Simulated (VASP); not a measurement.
# CuAgS2: single point with PBE

CuAgS2:

```
Cu Ag S
1.0
     4.02427    0.00000    0.00000
    -2.01213    3.48512    0.00000
     0.00000    0.00000    6.61904
Cu Ag S
1 1 2
Direct
  0.33333 0.66667 0.49721
  0.66667 0.33333 0.99928
  0.33333 0.66667 0.11774
  0.66667 0.33333 0.63376
```

The cell was built by a generator and needn't be a form met in nature.

```
Program                : VASP 6.6.1
Task                   : single point
Functional             : PBE
Potentials or basis    : VASP PAW PBE potentials, release 64 (Cu, Ag, S)
Cutoff                 : 520 eV
k mesh                 : 8 × 8 × 4
Occupations            : fermi-dirac, width 0.05 eV
Spin                   : no spin polarisation
Further INCAR settings : ALGO = Normal; EDIFF = 1e-07; NBANDS = 25
```

| Property | Result |
| --- | --- |
| Pressure | -5.3 GPa |
| Largest force | 1.350 eV/Å |
| Band gap on the k mesh | none (metal or under the smearing width) |

Forces on the atoms (eV/Å):
```
Cu   0.000  0.000  0.056
Ag   0.000  0.000  0.086
S    0.000  0.000  1.209
S    0.000  0.000 -1.350
```

Stress tensor (GPa, compression positive):
```
-5.52  0.00  0.00
 0.00 -5.52  0.00
 0.00  0.00 -4.83
```

Levels at points of the mesh, in eV from the Fermi level:
```
           k point  band 13  band 14  band 15  band 16  band 17  band 18  band 19  band 20  band 21  band 22
(0.00, 0.00, 0.00)    -1.73     0.08     0.08     0.85     0.95     0.95     2.28     3.99     7.37     7.37
(0.50, 0.00, 0.00)    -1.66    -1.52    -1.41    -1.15    -0.32     0.11     4.44     5.18     5.84     7.38
(0.00, 0.00, 0.50)    -1.04    -0.87     0.36     0.36     0.64     0.64     3.72     4.06     6.57     7.43
(0.50, 0.00, 0.50)    -1.68    -1.60    -0.63    -0.57    -0.40    -0.40     4.26     4.58     6.21     6.51
```

Wall time 58 s on 1 thread of AMD EPYC 9R45 96-Core Processor (Zen 5) (shared host), peak memory 0.22 GiB.

Caveat: the run has no spin polarisation; forces of over 1 eV/Å show positions far from the minimum, so gaps and moduli don't describe the material at rest. With open d or f shells a metallic result of PBE can be an artefact of self-interaction; +U or a hybrid may open a gap.
